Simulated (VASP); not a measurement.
Level of theory: PBE GGA, VASP's PBE PAW potentials (set 64) (plane waves; VASP).

Input for VASP

### POSCAR
```
Mg2Sn
1
    0.0000000000     3.3287770000     3.3287770000
    3.3287770000     0.0000000000     3.3287770000
    3.3287770000     3.3287770000     0.0000000000
Mg Sn
2 1
Direct
  0.2500000000   0.2500000000   0.2500000000
  0.7500000000   0.7500000000   0.7500000000
  0.0000000000   0.0000000000   0.0000000000
```

**INCAR**
```
ALGO  =  Normal
EDIFF  =  1E-6
ENCUT  =  300
GGA  =  PE
ISIF  =  2
ISMEAR  =  0
LASPH  =  .TRUE.
LCHARG  =  .FALSE.
LMAXMIX  =  4
LREAL  =  .FALSE.
LWAVE  =  .FALSE.
NELM  =  100
PREC  =  Accurate
SIGMA  =  0.272
SYSTEM  =  Mg2Sn
```

KPOINTS:
```
Automatic mesh
0
Gamma
6 6 6
0 0 0
```

POTCAR, in this order: Mg Sn_d (PBE.64 set). Program: vasp_std.

At this cut-off the stress carries a Pulay error, which pulls relaxed volumes low. Unless said otherwise, spin-orbit coupling is left out, though it shifts the bands of the heavy elements here.

**Question.** Estimate the energy per atom (σ→0), pressure, band gap (on the k-mesh).

**Answer.** 
```json
{
  "energy per atom (σ→0)": "-2.452 eV/atom",
  "band gap (on the k-mesh)": "none (metal, semimetal or under 0.01 eV)",
  "pressure": "30.7 kbar"
}
```

OSZICAR:
```
...
DAV:   6    -0.742494296173E+01    0.22623E+00   -0.24674E-01   491   0.231E+00    0.190E+00
DAV:   7    -0.736358292846E+01    0.61360E-01   -0.19998E-01   486   0.301E+00    0.475E-01
DAV:   8    -0.736466172274E+01   -0.10788E-02   -0.13426E-02   486   0.159E+00    0.169E-01
DAV:   9    -0.736489561064E+01   -0.23389E-03   -0.97778E-04   511   0.409E-01    0.294E-02
DAV:  10    -0.736489783561E+01   -0.22250E-05   -0.12137E-04   477   0.643E-02    0.103E-02
DAV:  11    -0.736490519235E+01   -0.73567E-05   -0.19497E-05   456   0.389E-02    0.533E-03
DAV:  12    -0.736490521974E+01   -0.27385E-07   -0.29477E-07   343   0.747E-03
   1 F= -.73649052E+01 E0= -.73565486E+01  d E =-.167132E-01
```

The structure comes from a computed database's Mg2Sn entry; how it stands against other phases isn't given here. The cell was rescaled from that entry and not relaxed at this level, so the pressure belongs to the rescaled cell.
